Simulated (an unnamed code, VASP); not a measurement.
# SiSeS (1T-SiSSe, 3 layers, AA) in two plane-wave programs

Aim: how closely do two programs agree when they are given the same cell, functional and k mesh? Of the first pair: The structure shown is the start of the unnamed-code relaxation below; VASP solves that cell, so the two are compared at the walk's first step.

Method: plane waves, with VASP 6.6.1 beside it; PBE with D4, in the unnamed code.

### 1. Set-up

The cell holds 9 atoms: 3 Se, 3 Si and 3 S. Cell: a = 3.405 Å, b = 3.405 Å, c = 54.771 Å, α = 90.0°, β = 90.0°, γ = 120.0°. Vacuum lies along c.

### 2. The unnamed code: relaxation, PBE with D4

The unnamed code runs on its default PAW (the set named soft_2) files.

The two programs are compared at the cell with which this relaxation starts, whose forces are those of its first step.

input.yaml reads:

```yaml
crystal:
  lattice:
    - [3.405, 0.0, 0.0]
    - [-1.7025, 2.9488164999, 0.0]
    - [0.0, 0.0, 54.7709301911]
  atoms:
    - { symbol: Se, position: [0.6666666667, 0.3333333333, 0.3916311066] }
    - { symbol: Si, position: [0.0, 0.0, 0.4104223924] }
    - { symbol: S, position: [0.3333333333, 0.6666666667, 0.4267527193] }
    - { symbol: Se, position: [0.6666666667, 0.3333333333, 0.4824391937] }
    - { symbol: Si, position: [0.0, 0.0, 0.5012304795] }
    - { symbol: S, position: [0.3333333333, 0.6666666667, 0.5175608063] }
    - { symbol: Se, position: [0.6666666667, 0.3333333333, 0.5732472807] }
    - { symbol: Si, position: [0.0, 0.0, 0.5920385666] }
    - { symbol: S, position: [0.3333333333, 0.6666666667, 0.6083688934] }
  periodic: [true, true, false]
kpoints:
  mp_grid: { grid: [9, 9, 1] }
hamiltonian:
  xc: pbe
  dispersion: d4
scf:
  occupations: { method: fermi_dirac, width: 0.05 }
  convergence: { dr2_threshold: 1.0e-09 }
relax:
  f_tol: 0.015
  max_steps: 90
  cell: {}
output:
  write_potential: true
  write_density: true
  volumetric_format: npy
```

Launch:

```console
dft run input.yaml --threads 2 --pin off --max-ram 3072MiB --backend cpu --events-out ev --progress --plain --runs-dir out
```

Numbers of over 12 decimals in the logs are rounded to 6 here.

What it wrote:

```text
Warning: relax.cell: scf.convergence.dr2_threshold = 1e-9 eV is looser than the 1.88151636773e-10 eV advised for a relaxation that steers and ends on the stress (1e-10 eV for each atom of the cell: 9, times the square of relax.cell.stress_2d_tol = 0.05 N/m over 21.9 Å (the atoms' height at the walk's start and 5 Å past either face), 2.286e-2 GPa, over a crystal's default 0.05). What an SCF threshold leaves in a stress goes as its square root, and in the free energy as the threshold itself, and one threshold admits the most on a small cell: [figures from the program's tests cut] Set scf.convergence.dr2_threshold to 1.88151636773e-10 eV or tighter. [rest of the remark cut]
Engine: dft, aarch64-unknown-linux-gnu
Pseudopotentials: kind: paw
Pseudopotential: Se, paw, valence charge 16, recommended cutoff 420 eV (normal), Se.paw
Pseudopotential: Si, paw, valence charge 4, recommended cutoff 420 eV (normal), Si.paw
Pseudopotential: S, paw, valence charge 6, recommended cutoff 420 eV (normal), S.paw
Functional definition: PBE
  parameter kappa = 0.804
  parameter beta = 0.066725
  exchange = pbe_x(kappa = kappa, mu = beta*pi^2/3)
  correlation = pbe_c(beta = beta)
Crystal: 9 atoms, lattice volume = 549.940 Å³
Basis set: ecut = 420 eV, 10767 PW (Γ), exchange–correlation on 48×48×750 points (8 copies of the dense FFT grid, shifted against one another)
Bands: 48, of which v1, the nominal top of the filled ones, is band 39 counted from 1 (38 counted from 0)
Symmetry: 6 space group operations
Space group: P3m1 (ITA 156), of the structure as read, at distance tolerance 8.2e-5 Å
k-points: 12 of 81 (time reversal used)
Non-local potential: Se, projectors of the file, l = 0: 2, l = 1: 2, l = 2: 3, l = 3: 1
Non-local potential: Si, projectors of the file, l = 0: 2, l = 1: 2, l = 2: 2
Non-local potential: S, projectors of the file, l = 0: 2, l = 1: 2, l = 2: 2
PAW form: soft (Blöchl's): semilocal exchange-correlation on the pseudo side does not see the compensation charge
PAW one-centre angular grid: Se, 590 points (default); XC on 64 Gauss nodes
PAW one-centre angular grid: Si, 110 points (default); XC on 64 Gauss nodes
PAW one-centre angular grid: S, 110 points (default); XC on 64 Gauss nodes
Initial density: superposition of atomic densities (neutral atoms: chi_scale 0, normalization atom), corrected by the library's trained network
Initial wavefunctions: pseudopotential atomic-orbital guess
Functional: x = pbe(κ = 0.804, μ = 0.219515), c = pbe(β = 0.066725)
SCF iter   1: F=—  HF=-21020.386309 eV  |F-HF|=—  |Δ(HF+E_count)|=         —  Δρ=2.52e-3  dr2=6.14e-1  ethr=1.77e-3  ⟨swp⟩=15.8  Hψ=4244  notcnv=0  defer=10
preconditioner: auto → LDOS  [insulator: Δε(μ)=0.319 eV  Ē_g=11.020 eV  σ=0.050 eV  W_gap=0.54  n_scr=34 (ndim 8)  ℏωp=11.0 eV  f_vac=0.715  D(μ)=1.79/eV (n_scr^D=12)  ε∞_Penn≈2.0  β→1.0]
SCF iter   2: F=—  HF=-21020.355685 eV  |F-HF|=—  |Δ(HF+E_count)|=   3.06e-2  Δρ=1.18e-3  dr2=9.40e-2  ethr=7.87e-4  ⟨swp⟩=4.0  Hψ=964  notcnv=0  defer=37
SCF iter   3: F=—  HF=-21020.350997 eV  |F-HF|=—  |Δ(HF+E_count)|=   4.69e-3  Δρ=8.64e-4  dr2=6.08e-2  ethr=1.21e-4  ⟨swp⟩=3.3  Hψ=1062  notcnv=0  defer=37
SCF iter   4: F=—  HF=-21020.345284 eV  |F-HF|=—  |Δ(HF+E_count)|=   5.71e-3  Δρ=3.95e-4  dr2=1.82e-2  ethr=7.80e-5  ⟨swp⟩=2.8  Hψ=856  notcnv=0  defer=36
SCF iter   5: F=—  HF=-21020.343498 eV  |F-HF|=—  |Δ(HF+E_count)|=   1.79e-3  Δρ=2.03e-4  dr2=3.57e-3  ethr=2.34e-5  ⟨swp⟩=2.3  Hψ=803  notcnv=0  defer=36
SCF iter   6: F=—  HF=-21020.343198 eV  |F-HF|=—  |Δ(HF+E_count)|=   3.01e-4  Δρ=1.06e-4  dr2=3.00e-4  ethr=4.57e-6  ⟨swp⟩=2.8  Hψ=829  notcnv=0  defer=36
SCF iter   7: F=—  HF=-21020.343180 eV  |F-HF|=—  |Δ(HF+E_count)|=   1.83e-5  Δρ=4.08e-5  dr2=3.81e-5  ethr=3.85e-7  ⟨swp⟩=3.2  Hψ=1159  notcnv=0  defer=36
SCF iter   8: F=—  HF=-21020.343190 eV  |F-HF|=—  |Δ(HF+E_count)|=   1.05e-5  Δρ=1.33e-5  dr2=2.51e-6  ethr=4.88e-8  ⟨swp⟩=3.0  Hψ=997  notcnv=0  defer=36
SCF iter   9: F=—  HF=-21020.343042 eV  |F-HF|=—  |Δ(HF+E_count)|=   1.48e-4  Δρ=4.43e-6  dr2=3.52e-7  ethr=3.22e-9  ⟨swp⟩=3.1  Hψ=1067  notcnv=0  defer=36
SCF iter  10: F=—  HF=-21020.343042 eV  |F-HF|=—  |Δ(HF+E_count)|=   1.00e-8  Δρ=1.49e-6  dr2=6.12e-8  ethr=4.52e-10  ⟨swp⟩=3.0  Hψ=994  notcnv=0  defer=36
[...]
SCF iter   7: F=—  HF=-21027.672844 eV  |F-HF|=—  |Δ(HF+E_count)|=   1.34e-4  Δρ=2.34e-6  dr2=4.89e-8  ethr=3.61e-10  ⟨swp⟩=3.3  Hψ=1258  notcnv=0
SCF iter   8: F=—  HF=-21027.672844 eV  |F-HF|=—  |Δ(HF+E_count)|=   6.43e-9  Δρ=6.52e-7  dr2=1.22e-8  ethr=6.27e-11  ⟨swp⟩=3.1  Hψ=1228  notcnv=0
SCF iter   9: F=—  HF=-21027.672844 eV  |F-HF|=—  |Δ(HF+E_count)|=  6.04e-10  Δρ=3.85e-7  dr2=1.82e-9  ethr=1.57e-11  ⟨swp⟩=2.9  Hψ=949  notcnv=0
SCF iter  10: F=-21027.672844 eV  HF=-21027.672844 eV  |F-HF|=7.86e-10  |Δ(HF+E_count)|=  2.36e-10  Δρ=1.43e-7  dr2=9.63e-10  ethr=1.28e-12  ⟨swp⟩=11.2  Hψ=4190  notcnv=0
SCF 11 converged in 10 iterations: F = -21027.672844 eV  dr2 = 9.63e-10
relax step  11: F+E_penalty+E_count = -21027.67284351 eV  Δ(F+E_penalty+E_count) = -1.415e-4 eV  max|allowed force component| = 1.491e-3 eV/Å  Δτ_max = 0.0106 Å  P = +0.010 N/m  Ω = 539.283 Å³  energy of the carried Pulay correction = +3.916e-4 eV  fix = [c, alpha, beta]  reactions: c +0.000 N/m  (10 SCF iters, accepted)
Initial wavefunctions: pseudopotential atomic-orbital guess (no wavefunctions were taken with the density)
iter 1 solved again at ethr=2.04e-7 eV; its pass at ethr=3.10e-3 eV (dr2=1.59e-4 eV) is discarded
SCF iter   1: F=—  HF=-21027.672840 eV  |F-HF|=—  |Δ(HF+E_count)|=         —  Δρ=5.65e-6  dr2=4.05e-8  ethr=2.04e-7  ⟨swp⟩=6.3  Hψ=6479  notcnv=0
eigensolver tolerance schedule: the retry pair's looser diagonalisation over-reported the residual by 3928.08 of it (diagonalisation noise at 0.35 of the residual, at the tolerance the schedule requests for it); recorded, not acted on — ethr = c·dr2/N_el stays at c = 1.0e-1
preconditioner: auto → LDOS  [insulator: Δε(μ)=0.372 eV  Ē_g=10.050 eV  σ=0.050 eV  W_gap=0.95  n_scr=34 (ndim 8)  ℏωp=11.1 eV  f_vac=0.667  D(μ)=0.15/eV (n_scr^D=2)  ε∞_Penn≈2.2  β→1.0]
SCF iter   2: F=—  HF=-21027.672582 eV  |F-HF|=—  |Δ(HF+E_count)|=   2.58e-4  Δρ=2.80e-6  dr2=1.75e-7  ethr=5.20e-11  ⟨swp⟩=5.6  Hψ=2020  notcnv=0
SCF iter   3: F=—  HF=-21027.672582 eV  |F-HF|=—  |Δ(HF+E_count)|=   3.88e-8  Δρ=1.85e-6  dr2=8.25e-8  ethr=5.20e-11  ⟨swp⟩=3.2  Hψ=1234  notcnv=0
SCF iter   4: F=—  HF=-21027.672582 eV  |F-HF|=—  |Δ(HF+E_count)|=   1.45e-8  Δρ=4.29e-7  dr2=3.10e-9  ethr=5.20e-11  ⟨swp⟩=2.9  Hψ=955  notcnv=0
SCF iter   5: F=-21027.672582 eV  HF=-21027.672582 eV  |F-HF|=1.60e-10  |Δ(HF+E_count)|=  4.87e-10  Δρ=1.32e-7  dr2=5.82e-10  ethr=1.28e-12  ⟨swp⟩=13.8  Hψ=5195  notcnv=0
SCF 12 converged in 5 iterations: F = -21027.672582 eV  dr2 = 5.82e-10
relax step  12: F+E_penalty+E_count = -21027.67258202 eV  Δ(F+E_penalty+E_count) = +2.615e-4 eV  max|allowed force component| = 1.525e-3 eV/Å  Δτ_max = 0.0000 Å  P = -0.002 N/m  Ω = 539.283 Å³  fix = [c, alpha, beta]  reactions: c -0.000 N/m  stress off target by 1.50e-3 N/m on what of the cell is left free  SCF on the basis re-selected at this cell (its energy is not comparable with the rows above)  (5 SCF iters)
basis re-selected at this cell: Δ(F+E_penalty+E_count) = +2.615e-4 eV, ΔP = -0.012 N/m vs the last step (what re-selecting the basis moved, of the pressure what is left beyond the Pulay correction that the steps carried, after the strain that the cell walked since its last selection, with what the two solves' SCF thresholds leave and, on support functions, any second-order correction that the steps lacked; it is no m [...]
SCF converged after 5 iterations
Free energy (F): -21027.672582 eV
Harris-Foulkes:  -21027.672582 eV  (|F-HF|=1.60e-10)
Internal energy: -21027.670689 eV  (E = F + TS)
E sigma→0 (E₀):  -21027.671636 eV
Entropy (-TS):   -0.001893 eV (-0.210 meV/atom)
Fermi energy:    -5.361284 eV
--- Per-component energies (eV) ---
  E_band       = -2139.680717
  E_kinetic    = 811.777493
  E_local      = -453669.083135  (includes V_loc(G=0)·N_el)
  E_nonlocal   = -1631.530479
  E_hartree    = 226208.660528
  E_xc         = -774.859562
  E_vxc        = -704.681572  (∫ρ·V_xc dr)
  E_paw        = -9071.480297  (= ΣΔE_a)
  E_vpaw       = 636.513395  (= ΣTr[D̂ρ^β])
  E_aug_tail   = -0.001850  (compensation charges beyond the density's cutoff)
  E_ewald      = 217102.060563
  E_disp       = -3.213950  (pairwise vdW)
  E_smearing   = -0.001893  (= −TS)
  E_closure    = -0.000000  (closes the sum)
  Σ components = -21027.672582   (vs F -21027.672582, Δ=0.00e0)
--- Forces (eV/Å), atoms counted from 1 ---
  atom   1  Se     0.00000000    -0.00000000    -0.00152516
  atom   2  Si     0.00000000    -0.00000000    -0.00042388
  atom   3  S      0.00000000     0.00000000    -0.00082861
  atom   4  Se     0.00000000    -0.00000000    -0.00005793
  atom   5  Si     0.00000000     0.00000000     0.00023119
  atom   6  S      0.00000000     0.00000000     0.00007090
  atom   7  Se     0.00000000    -0.00000000     0.00098757
  atom   8  Si     0.00000000    -0.00000000     0.00089270
  atom   9  S      0.00000000     0.00000000     0.00064959
  max |Σ_I F_I| component: 3.64e-6 eV/Å
--- 2D stress c σ (N/m, compression-positive) ---
       -0.001504       0.000000      -0.000000
        0.000000      -0.001504       0.000000
       -0.000000       0.000000      -0.000000
  P = ½ c Tr σ = -0.0015 N/m
--- Band table (eV; the first three rows and the last of 12) ---
  k-point 0: bands = [... 35 lower, -5.7821, -5.7821, -5.5839, -5.5839, -3.2050, -2.8539, -2.5782, -1.9561, ... 5 higher]
  k-point 1: bands = [... 35 lower, -6.3599, -5.9289, -5.7558, -5.5521, -2.6820, -2.4804, -2.2676, -1.6505, ... 5 higher]
  k-point 2: bands = [... 35 lower, -6.4381, -6.1506, -5.9672, -5.7552, -3.5809, -3.3522, -3.1064, -1.2074, ... 5 higher]
  k-point 11: bands = [... 35 lower, -7.3393, -7.1217, -6.9234, -6.7369, -3.9391, -3.4960, -3.0198, -0.6530, ... 5 higher]
  the weakly bound empty levels are not read free of the cell's end (no_gap_told)
--- Relaxed structure (11 steps of the walk, 10 accepted, 1 SCFs on fresh bases) ---
  F+E_penalty+E_count = -21027.67258202 eV   max|allowed force component| = 1.525e-3 eV/Å   (the final SCF, on the basis selected at the relaxed cell)
  cell:  # Å, volume = 539.2828 Å³
    - [3.371847, -2.453779231079502e-18, 0]
    - [-1.685924, 2.920106, 0]
    - [0, 0, 54.7709301911]
  atoms:
    - { symbol: Se, position: [0.666667, 0.333333, 0.367165] }
    - { symbol: Si, position: [0, 0, 0.393740] }
    - { symbol: S, position: [0.333333, 0.666667, 0.417497] }
    - { symbol: Se, position: [0.666667, 0.333333, 0.474773] }
    - { symbol: Si, position: [0, 0, 0.501322] }
    - { symbol: S, position: [0.333333, 0.666667, 0.525101] }
    - { symbol: Se, position: [0.666667, 0.333333, 0.582377] }
    - { symbol: Si, position: [0, 0, 0.608959] }
    - { symbol: S, position: [0.333333, 0.666667, 0.632758] }
```

Run time: 4.9 min. Hardware: 2 threads of Arm Neoverse V2, shared host; peak memory 0.81 GiB.

[end of part 1 of 2]

[Lines on the potential files, build, host, timing and source positions are cut from VASP's logs without a mark.]

[Logs are printed without paths, hosts, clocks, repeated set-up lines and the standing remarks that a program may print on its own settings, such as how far it seeks lower states.]

[Hosts, paths, dates, database ids (printed as entryN), source tags and the programs' standing remarks are cut or masked in the printed files.]

[VASP runs that did not converge can be left out without a line of their own.]
